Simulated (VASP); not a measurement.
Method: MS2 meta-GGA, VASP's PBE PAW potentials (set 64) (plane waves; VASP).

Input for VASP

**POSCAR**
```
TaC
1
    0.0000000000     2.2458245148     2.2458245148
    2.2458245148     0.0000000000     2.2458245148
    2.2458245148     2.2458245148     0.0000000000
Ta C
1 1
Direct
  0.0000000000   0.0000000000   0.0000000000
  0.5000000000   0.5000000000   0.5000000000
```

### INCAR
```
# general
SYSTEM  = TaC
PREC    = Accurate
ENCUT   = 520
LREAL   = .FALSE.
LASPH   = .TRUE.

# electronic loop
EDIFF   = 1E-7
NELM    = 100
ALGO    = Normal
LMAXMIX = 6
LMIXTAU = .TRUE.

# smearing
ISMEAR  = 1
SIGMA   = 0.1

# functional
METAGGA = MS2

# ions
ISIF    = 2

# output
LWAVE   = .FALSE.
LCHARG  = .FALSE.
```

### KPOINTS
```
Automatic mesh
0
Gamma
14 14 14
0 0 0
```

POTCAR, in this order: Ta_pv C (PBE.64 set). Program: vasp_std.

Output of the run:

File OSZICAR:
```
       N       E                     dE             d eps       ncg     rms          rms(c)
DAV:   1     0.716498760997E+02    0.71650E+02   -0.79623E+03  2288   0.129E+03
DAV:   2    -0.259611310169E+02   -0.97611E+02   -0.94096E+02  2604   0.307E+02
DAV:   3    -0.289120085212E+02   -0.29509E+01   -0.29171E+01  2935   0.495E+01
DAV:   4    -0.289466950176E+02   -0.34686E-01   -0.34545E-01  2703   0.495E+00
DAV:   5    -0.289472500330E+02   -0.55502E-03   -0.55482E-03  2882   0.499E-01    0.303E+01
DAV:   6    -0.673846214091E+01    0.22209E+02   -0.19890E+01  2563   0.568E+01    0.845E+00
DAV:   7    -0.729324951129E+01   -0.55479E+00   -0.11412E+00  2480   0.122E+01    0.486E+00
DAV:   8    -0.726887614894E+01    0.24373E-01   -0.34635E-01  2609   0.563E+00    0.144E+00
DAV:   9    -0.729269920662E+01   -0.23823E-01   -0.64131E-02  2336   0.329E+00    0.265E-01
DAV:  10    -0.734285920903E+01   -0.50160E-01   -0.95470E-02  2350   0.380E+00    0.255E-01
DAV:  11    -0.734759546488E+01   -0.47363E-02   -0.36583E-03  2606   0.792E-01    0.214E-01
DAV:  12    -0.735123254219E+01   -0.36371E-02   -0.15423E-03  2448   0.455E-01    0.129E-01
DAV:  13    -0.735328878147E+01   -0.20562E-02   -0.51335E-04  2577   0.222E-01    0.573E-02
DAV:  14    -0.735439432374E+01   -0.11055E-02   -0.49923E-04  2370   0.277E-01    0.203E-02
DAV:  15    -0.735455773444E+01   -0.16341E-03   -0.98072E-05  2425   0.132E-01    0.656E-03
DAV:  16    -0.735455271476E+01    0.50197E-05   -0.38109E-06  2783   0.217E-02    0.299E-03
DAV:  17    -0.735455062523E+01    0.20895E-05   -0.26879E-06  2339   0.219E-02    0.155E-03
DAV:  18    -0.735455161863E+01   -0.99340E-06   -0.34247E-07  2355   0.750E-03    0.766E-04
DAV:  19    -0.735455214545E+01   -0.52683E-06   -0.27464E-08  1219   0.221E-03    0.260E-04
DAV:  20    -0.735455223461E+01   -0.89161E-07   -0.55377E-09  1183   0.117E-03
   1 F= -.73545522E+01 E0= -.73543918E+01  d E =-.481363E-03
```

### OUTCAR
```
------------------------ aborting loop because EDIFF is reached ----------------------------------------
  FORCE on cell =-STRESS in cart. coord.  units (eV):
  Direction    XX          YY          ZZ          XY          YZ          ZX
  --------------------------------------------------------------------------------------
  Total       -1.3536588     -1.3536588     -1.3536588      0.0000000      0.0000000      0.0000000
  in kB      -95.7331479    -95.7331479    -95.7331479      0.0000000      0.0000000      0.0000000
  external PRESSURE =     -95.7331479 kB  Pullay stress =       0.0000000 kB
  volume of cell :       22.65
      direct lattice vectors                 reciprocal lattice vectors
     0.000000000  2.245824515  2.245824515    -0.222635383  0.222635383  0.222635383
     2.245824515  0.000000000  2.245824515     0.222635383 -0.222635383  0.222635383
     2.245824515  2.245824515  0.000000000     0.222635383  0.222635383 -0.222635383
 POSITION                                       TOTAL-FORCE (eV/Angst)
 -----------------------------------------------------------------------------------
      0.00000      0.00000      0.00000         0.000000     -0.000000      0.000000
      2.24582      2.24582      2.24582        -0.000000      0.000000     -0.000000
 -----------------------------------------------------------------------------------
    total drift:                                0.000000     -0.000000     -0.000000
  FREE ENERGIE OF THE ION-ELECTRON SYSTEM (eV)
  ---------------------------------------------------
  free  energy   TOTEN  =        -7.3545522346 eV

  energy  without entropy=       -7.3540708720  energy(sigma->0) =       -7.35439178
```
(Selected blocks of OUTCAR.)

The compound is TaC in the rock salt structure. This cell is one point of a volume scan, at 1.03 of the reference volume. The electron count is odd and the run is not spin-polarised, which forces a metal.
